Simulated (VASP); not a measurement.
# Mg2CdO3 (P-3m1) in VASP: a series of runs

Runs on Mg2CdO3. Level: PBE. Tasks: relaxation of cell and atoms.

Program: VASP 6.6.1. These are calculated values, not measurements. Logs are shortened: lines on timing, memory, paths and dates and some standing lists are left out, and cuts for length are marked.

## 1. Starting point

It takes space group P-3m1 (No. 164, trigonal). Conventional cell: a = 5.020 Å, b = 5.020 Å, c = 4.118 Å, α = 90.00°, β = 90.00°, γ = 120.00°. Mg (site symmetry 3m) has 3 O at 1.89 Å as nearest neighbours. Cd (site symmetry -3m) has 6 Mg at 3.02 Å and 12 O at 3.25 Å as nearest neighbours. O (site symmetry 2/m) has 2 Mg at 1.89 Å as nearest neighbours.

The cell was built by a generator and needn't be a form met in nature.

## 2. Relaxation of cell and atoms, PBE

INCAR reads:

```
  ALGO = Fast
  EDIFF = 1E-4
  EDIFFG = -0.08
  ENCUT = 520
  GGA = PE
  IBRION = 2
  ISIF = 3
  ISMEAR = 0
  LASPH = T
  LCHARG = F
  LREAL = F
  LWAVE = F
  NELM = 60
  NSW = 24
  PREC = Normal
  SIGMA = 0.15
```

KPOINTS reads:

```
k-points
0
Gamma
  3 3 4
```

POSCAR reads:

```
Mg2CdO3
1.0
    5.0195866200      0.0000000000      0.0000000000
   -2.5097933100      4.3470895300      0.0000000000
    0.0000000000      0.0000000000      4.1181359900
Mg Cd O
2 1 3
Direct
    0.6666666700      0.3333333300      0.2930000100
    0.3333333300      0.6666666700      0.7069999900
    0.0000000000      0.0000000000      0.5000000000
    0.5000000000      0.0000000000      0.0000000000
    0.0000000000      0.5000000000      0.0000000000
    0.5000000000      0.5000000000      0.0000000000
```

Potentials or basis: VASP PAW PBE potentials, release 64 (Mg, Cd, O).

Launch:

```sh
> cat potpaw_PBE.64/Mg/POTCAR potpaw_PBE.64/Cd/POTCAR potpaw_PBE.64/O/POTCAR > POTCAR
> mpirun -np 1 vasp_std > vasp.out
```

OUTCAR:

```text
EDIFF = 1E-4
   EDIFFG = -0.08
   ENCUT = 520
   GGA = PE
   IBRION = 2
   ISIF = 3
   ISMEAR = 0
   LASPH = T
   LREAL = F
   NELM = 60
   NSW = 24
   PREC = Normal

 ion  position               nearest neighbor table
   1  0.667  0.333  0.293-   5 1.89   4 1.89   6 1.89   3 3.02   3 3.02   3 3.02   2 3.36   2 3.36
                             2 3.36
   2  0.333  0.667  0.707-   5 1.89   4 1.89   6 1.89   3 3.02   3 3.02   3 3.02   1 3.36   1 3.36
                             1 3.36
   3  0.000  0.000  0.500-   1 3.02   2 3.02   1 3.02   2 3.02   1 3.02   2 3.02
   4  0.500  0.000  0.000-   1 1.89   2 1.89
   5  0.000  0.500  0.000-   1 1.89   2 1.89
   6  0.500  0.500  0.000-   1 1.89   2 1.89

  LATTYP: Found a hexagonal cell.
 ALAT       =     5.0195866200
 C/A-ratio  =     0.8204133730

  Lattice vectors:

 A1 = (   5.0195866200,   0.0000000000,   0.0000000000)
 A2 = (  -2.5097933100,   4.3470895300,   0.0000000000)
 A3 = (   0.0000000000,   0.0000000000,   4.1181359900)

Analysis of symmetry for initial positions (statically):
=====================================================================
 Subroutine PRICEL returns:
 Original cell was already a primitive cell.

 Routine SETGRP: Setting up the symmetry group for a
 hexagonal supercell.

 Subroutine GETGRP returns: Found 12 space group operations
 (whereof 12 operations were pure point group operations)
 out of a pool of 24 trial point group operations.

The static configuration has the point symmetry D_3d.

Analysis of symmetry for dynamics (positions and initial velocities):
=====================================================================
 Subroutine PRICEL returns:
 Original cell was already a primitive cell.

 Routine SETGRP: Setting up the symmetry group for a
 hexagonal supercell.

 Subroutine GETGRP returns: Found 12 space group operations
 (whereof 12 operations were pure point group operations)
 out of a pool of 24 trial point group operations.

The dynamic configuration has the point symmetry D_3d.

 Subroutine INISYM returns: Found 12 space group operations
 (whereof 12 operations are pure point group operations),
 and found     1 'primitive' translations

----------------------------------------------------------------------------------------

                                     Primitive cell

  volume of cell :      89.8602

  direct lattice vectors                    reciprocal lattice vectors
     5.019586620  0.000000000  0.000000000     0.199219592  0.115019485  0.000000000
    -2.509793310  4.347089530  0.000000000     0.000000000  0.230038970  0.000000000
     0.000000000  0.000000000  4.118135990     0.000000000  0.000000000  0.242828309

  length of vectors
     5.019586620  5.019586621  4.118135990     0.230038970  0.230038970  0.242828309

  position of ions in fractional coordinates (direct lattice)
     0.666666670  0.333333330  0.293000010
     0.333333330  0.666666670  0.706999990
     0.000000000  0.000000000  0.500000000
     0.500000000  0.000000000  0.000000000
     0.000000000  0.500000000  0.000000000
     0.500000000  0.500000000  0.000000000

  ion indices of the primitive-cell ions
   primitive index   ion index
                 1           1
                 2           2
                 3           3
                 4           4
                 5           5
                 6           6

----------------------------------------------------------------------------------------

 KPOINTS: k-points

Automatic generation of k-mesh.
 Grid dimensions read from file:
 generate k-points for:    3    3    4

 Generating k-lattice:

  Cartesian coordinates                     Fractional coordinates (reciprocal lattice)
     0.066406531  0.038339828  0.000000000     0.333333333  0.000000000  0.000000000
     0.000000000  0.076679657  0.000000000     0.000000000  0.333333333  0.000000000
     0.000000000  0.000000000  0.060707077     0.000000000  0.000000000  0.250000000

  Length of vectors
     0.076679657  0.076679657  0.060707077

  Shift w.r.t. Gamma in fractional coordinates (k-lattice)
     0.000000000  0.000000000  0.000000000

 Subroutine IBZKPT returns following result:
 ===========================================

 Found     10 irreducible k-points:

 Following reciprocal coordinates:
            Coordinates               Weight
  0.000000  0.000000  0.000000      1.000000
  0.333333  0.000000  0.000000      6.000000
  0.333333  0.333333  0.000000      2.000000
  0.000000  0.000000  0.250000      2.000000
  0.333333  0.000000  0.250000      6.000000
  0.000000  0.333333  0.250000      6.000000
  0.333333  0.333333  0.250000      4.000000
  0.000000  0.000000  0.500000      1.000000
  0.333333  0.000000  0.500000      6.000000
  0.333333  0.333333  0.500000      2.000000
   k-points           NKPTS =     10   k-points in BZ     NKDIM =     10   number of bands    NBANDS=     21
   number of dos      NEDOS =    301   number of ions     NIONS =      6
[... 62 lines left out ...]
  ext. energy  EPLUGINS =         0.00000000
  ---------------------------------------------------
  free energy    TOTEN  =       -22.17456590 eV

  energy without entropy =      -22.12154639  energy(sigma->0) =      -22.14805615

------------------------ aborting loop because EDIFF is reached ----------------------------------------

  FORCE on cell =-STRESS in cart. coord.  units (eV):
  Direction    XX          YY          ZZ          XY          YZ          ZX
  --------------------------------------------------------------------------------------
  -------------------------------------------------------------------------------------
  Total        7.5589720      7.5589720     -5.2467241      0.0000000     -0.0000000      0.0000000
  in kB      134.7739940    134.7739941    -93.5473718      0.0000000     -0.0000000      0.0000000
  external PRESSURE =      58.6668721 kB  Pullay stress =       0.0000000 kB
[... 65 lines left out ...]
  energy  without entropy=      -23.1038429113  energy(sigma->0) =      -23.16527976

--------------------------------------- Ionic step        3  -------------------------------------------

 number of electron      34.0000062 magnetization

 E-fermi :  -0.4447     XC(G=0):  -8.5418

 val. band max:       -0.4460256324   @ k =   0.0000   0.0000   0.0000
 cond. band min:      -0.4402967186   @ k =   0.3333   0.0000   0.0000
 fundamental gap:      0.0057289139
 Fermi energy:        -0.4447049635

 k-point     1 :       0.0000    0.0000    0.0000
  band No.  band energies     occupation
      1     -16.2552      2.00000
      2     -15.8202      2.00000
      3     -15.8201      2.00000
      4      -8.8063      2.00000
      5      -8.5447      2.00000
      6      -8.5447      2.00000
[... 262 lines left out ...]
  FREE ENERGIE OF THE ION-ELECTRON SYSTEM (eV)
  ---------------------------------------------------
  free  energy   TOTEN  =       -24.0770776827 eV

  energy  without entropy=      -23.9777338708  energy(sigma->0) =      -24.02740578

 E-fermi :   1.2546     XC(G=0):  -9.9597

 val. band max:        1.2380937807   @ k =   0.0000   0.0000   0.5000
 cond. band min:       1.3217874004   @ k =   0.3333   0.3333   0.0000
 fundamental gap:      0.0836936196
 Fermi energy:         1.2545958802

 k-point     1 :       0.0000    0.0000    0.0000
  band No.  band energies     occupation
      1     -15.5416      2.00000
      2     -14.8093      2.00000
      3     -14.8092      2.00000
      4      -8.0205      2.00000
      5      -6.9453      2.00000
      6      -6.9452      2.00000
[... 214 lines left out ...]
      5      -7.3643      2.00000
      6      -6.8623      2.00000
[... 13 lines left out ...]
     20       7.9907      0.00000
     21       7.9907      0.00000

[... ionic steps 4 to 15 ...]

--------------------------------------- Ionic step       16  -------------------------------------------

 number of electron      33.9999936 magnetization

------------------------ aborting loop because EDIFF is reached ----------------------------------------

  FORCE on cell =-STRESS in cart. coord.  units (eV):
  Direction    XX          YY          ZZ          XY          YZ          ZX
  --------------------------------------------------------------------------------------
  -------------------------------------------------------------------------------------
  Total       -0.2258854     -0.2258854     -0.5298047      0.0000000      0.0000000      0.0000000
  in kB       -5.0546413     -5.0546413    -11.8554466      0.0000000      0.0000000      0.0000000
  external PRESSURE =      -7.3215764 kB  Pullay stress =       0.0000000 kB
[... 25 lines left out ...]
  energy  without entropy=      -27.8752023561  energy(sigma->0) =      -27.89888280

--------------------------------------- Ionic step       17  -------------------------------------------

 number of electron      33.9999929 magnetization

 E-fermi :   2.3482     XC(G=0): -10.7716

 val. band max:        2.2587964670   @ k =   0.0000   0.0000   0.2500
 cond. band min:       2.3667767334   @ k =   0.0000   0.0000   0.5000
 fundamental gap:      0.1079802665
 Fermi energy:         2.3482074167

 k-point     1 :       0.0000    0.0000    0.0000
  band No.  band energies     occupation
      1     -14.9504      2.00000
      2     -13.7682      2.00000
      3     -13.7682      2.00000
      4      -7.0835      2.00000
      5      -5.9708      2.00000
      6      -5.9708      2.00000
[... 266 lines left out ...]
  energy  without entropy=      -27.8754317720  energy(sigma->0) =      -27.89914550

--------------------------------------- Ionic step       18  -------------------------------------------

 number of electron      33.9999925 magnetization

 Free energy of the ion-electron system (eV)
  ---------------------------------------------------
  ext. energy  EPLUGINS =         0.00000000
  ---------------------------------------------------
  free energy    TOTEN  =       -27.92381545 eV

  energy without entropy =      -27.87652712  energy(sigma->0) =      -27.90017129

 E-fermi :   2.3750     XC(G=0): -10.7968

 val. band max:        2.2860164791   @ k =   0.0000   0.0000   0.2500
 cond. band min:       2.3931034912   @ k =   0.0000   0.0000   0.5000
 fundamental gap:      0.1070870121
 Fermi energy:         2.3750389970

 k-point     1 :       0.0000    0.0000    0.0000
  band No.  band energies     occupation
      1     -14.9390      2.00000
      2     -13.7518      2.00000
      3     -13.7517      2.00000
      4      -7.0898      2.00000
      5      -5.9394      2.00000
      6      -5.9393      2.00000
[... 262 lines left out ...]
  FREE ENERGIE OF THE ION-ELECTRON SYSTEM (eV)
  ---------------------------------------------------
  free  energy   TOTEN  =       -27.9238154546 eV

  energy  without entropy=      -27.8765271195  energy(sigma->0) =      -27.90017129

 reached required accuracy - stopping structural energy minimisation
```

Wall time 87 s (1 thread of Intel Xeon Platinum 8488C (Sapphire Rapids), shared host); peak memory 0.16 GiB.

Results:

```yaml
Free_energy: -27.9238 eV
Relaxed_volume: 11.84 Å³/atom
Relaxed_cell: a = 5.435 Å, b = 5.435 Å, c = 2.777 Å, α = 90.00°, β = 90.00°, γ = 120.00°
Space_group_after_relaxing_to_0.05_Å: P6/mmm (No. 191)
Energy_gained_by_relaxing: 958.2 meV/atom
Ionic_steps: 18
Pressure_after_relaxing: 0.2 GPa
Largest_force_after_relaxing: 0.008 eV/Å
Band_gap_on_the_k_mesh: none (metal or under the smearing width)
```

Forces in eV/Å, atoms in the order of the input:
```
Mg   0.000  0.000  0.008
Mg   0.000  0.000 -0.008
Cd   0.000  0.000  0.000
O    0.000  0.000  0.000
O    0.000  0.000  0.000
O    0.000  0.000  0.000
```

The path:
```
step  energy change (eV)  largest force (eV/Å)  pressure (GPa)  volume (Å³)
   1              0.0000                0.3141            5.87        89.86
   2             -1.0522                0.4932           -1.86        96.85
   3             -1.9025                0.9997          -18.01       115.43
   4             -2.0619                1.0344          -11.06       106.60
   5             -2.6242                0.6771          -12.47       105.37
   6             -3.3755                0.2888          -14.04        99.81
   7             -3.3588                0.1353          -13.87       101.15
   8             -3.9169                0.7966           -9.79        93.40
   9             -4.2410                1.8777           -1.07        83.72
  10             -4.2421                1.9786            0.01        82.94
  11             -4.4168                1.9712            0.08        81.40
  12             -4.9129                1.8384            0.92        76.88
  13             -5.5243                0.9641            7.37        68.36
  14             -5.7360                0.1572           -1.61        72.43
  15             -5.7360                0.1542           -1.66        72.45
  16             -5.7480                0.0430           -0.73        71.60
  17             -5.7483                0.0172           -0.43        71.42
  18             -5.7492                0.0083            0.23        71.03
```

Final structure:
```cif
data_structure
_symmetry_space_group_name_H-M 'P 1'
_symmetry_Int_Tables_number 1
_cell_length_a 5.4349
_cell_length_b 5.4349
_cell_length_c 2.7768
_cell_angle_alpha 90.000
_cell_angle_beta 90.000
_cell_angle_gamma 120.000
_cell_volume 71.03
loop_
_atom_site_label
_atom_site_type_symbol
_atom_site_fract_x
_atom_site_fract_y
_atom_site_fract_z
_atom_site_occupancy
Mg1 Mg 0.66667 0.33333 0.49955 1
Mg2 Mg 0.33333 0.66667 0.50045 1
Cd1 Cd 0.00000 0.00000 0.50000 1
O1 O 0.50000 0.00000 0.00000 1
O2 O 0.00000 0.50000 0.00000 1
O3 O 0.50000 0.50000 0.00000 1
```

Caveat: the k mesh is coarse (spacing up to 0.48 Å⁻¹), so the values aren't converged; the volume moved by over 15 % at a fixed basis, so the end points are rough; the relaxation stopped at a loose force limit of 0.08 eV/Å, so its end isn't a converged minimum.

## 3. Relaxation of cell and atoms, PBE

This run uses another cell than the first one, of 15.35 Å³/atom, 1.025 times its volume.

INCAR is that of step 2.

KPOINTS reads:

```
k-points
0
Gamma
  4 4 2
```

POSCAR reads:

```
Mg2CdO3
1.0
    3.3952077000      0.0000000000      0.0000000000
    0.0000000000      3.3952077000      0.0000000000
    0.0000000000      0.0000000000      7.9911088200
Mg Cd O
2 1 3
Direct
    0.5000000000      0.0000000000      0.1433060500
    0.0000000000      0.5000000000      0.8566939500
    0.5000000000      0.5000000000      0.5000000000
    0.0000000000      0.0000000000      0.2933384500
    0.0000000000      0.0000000000      0.7066615500
    0.5000000000      0.5000000000      0.0000000000
```

Potentials or basis: VASP PAW PBE potentials, release 64 (Mg, Cd, O).

Launch:

```sh
> cat potpaw_PBE.64/Mg/POTCAR potpaw_PBE.64/Cd/POTCAR potpaw_PBE.64/O/POTCAR > POTCAR
> mpirun -np 1 vasp_std > vasp.out
```

It took 51 s on 1 thread of Intel Xeon Platinum 8488C (Sapphire Rapids), shared host; peak memory 0.17 GiB.

The run converged. Its results:

* Free energy: -29.8592 eV
* Relaxed volume: 12.24 Å³/atom
* Relaxed cell: a = 3.061 Å, b = 3.061 Å, c = 7.839 Å, α = 90.00°, β = 90.00°, γ = 90.00°
* Space group after relaxing (to 0.05 Å): P-4m2 (No. 115)
* Energy gained by relaxing: 202.1 meV/atom
* Ionic steps: 10
* Pressure after relaxing: 0.1 GPa
* Largest force after relaxing: 0.044 eV/Å
* Band gap on the k mesh: 0.69 eV, indirect (least direct gap 0.91 eV)

Forces on the atoms (eV/Å):
```
Mg   0.000  0.000 -0.006
Mg   0.000  0.000  0.006
Cd   0.000  0.000  0.000
O    0.000  0.000 -0.044
O    0.000  0.000  0.044
O    0.000  0.000  0.000
```

Stress tensor (GPa, compression positive):
```
0.02 0.00 0.00
0.00 0.02 0.00
0.00 0.00 0.27
```

The path:
```tsv
step	energy change (eV)	largest force (eV/Å)	pressure (GPa)	volume (Å³)
1	0.0000	0.4669	-13.05	92.12
2	-0.8523	1.2995	-0.87	76.42
3	-0.8564	1.3950	1.42	74.96
4	-1.0497	0.7903	1.90	73.64
5	-1.1538	0.8482	3.28	71.69
6	-1.1895	0.4734	-1.53	74.31
7	-1.2083	0.2005	-0.15	73.34
8	-1.2082	0.2034	0.25	73.26
9	-1.2083	0.1966	0.33	73.29
10	-1.2123	0.0442	0.10	73.46
```

Final structure:
```yaml
crystal:
  lattice:
    - [3.06108, 0.00000, 0.00000]
    - [0.00000, 3.06108, 0.00000]
    - [0.00000, 0.00000, 7.83925]
  atoms:
    - { symbol: Mg, position: [0.50000, 0.00000, 0.15746] }
    - { symbol: Mg, position: [0.00000, 0.50000, 0.84254] }
    - { symbol: Cd, position: [0.50000, 0.50000, 0.50000] }
    - { symbol: O, position: [0.00000, 0.00000, 0.32036] }
    - { symbol: O, position: [0.00000, 0.00000, 0.67964] }
    - { symbol: O, position: [0.50000, 0.50000, 0.00000] }
```

Levels at points of the mesh, in eV from the valence-band top:
| k point | band 13 | band 14 | band 15 | band 16 | band 17 | band 18 | band 19 | band 20 | band 21 |
| --- | --- | --- | --- | --- | --- | --- | --- | --- | --- |
| (0.00, 0.00, 0.00) | -1.03 | -1.03 | -0.92 | -0.22 | -0.22 | 0.69 | 4.49 | 4.68 | 8.58 |
| (0.50, 0.00, 0.00) | -1.89 | -1.00 | -0.92 | -0.74 | 0.00 | 4.42 | 5.83 | 7.42 | 8.15 |
| (0.50, 0.50, 0.00) | -2.15 | -1.43 | -1.43 | -1.36 | -0.78 | 3.38 | 5.65 | 5.88 | 7.34 |
| (0.00, 0.00, 0.50) | -1.29 | -1.09 | -1.09 | -0.21 | -0.21 | 1.59 | 3.28 | 5.22 | 8.94 |
| (0.50, 0.00, 0.50) | -2.18 | -1.00 | -0.74 | -0.61 | 0.00 | 4.47 | 5.72 | 7.17 | 7.86 |
| (0.50, 0.50, 0.50) | -2.14 | -1.28 | -1.27 | -1.27 | -0.89 | 3.62 | 5.27 | 5.78 | 7.27 |

Caveat: the k mesh is coarse (spacing up to 0.46 Å⁻¹), so the values aren't converged; the volume moved by over 15 % at a fixed basis, so the end points are rough; the relaxation stopped at a loose force limit of 0.08 eV/Å, so its end isn't a converged minimum. As with any semilocal functional, this PBE gap is likely too small.
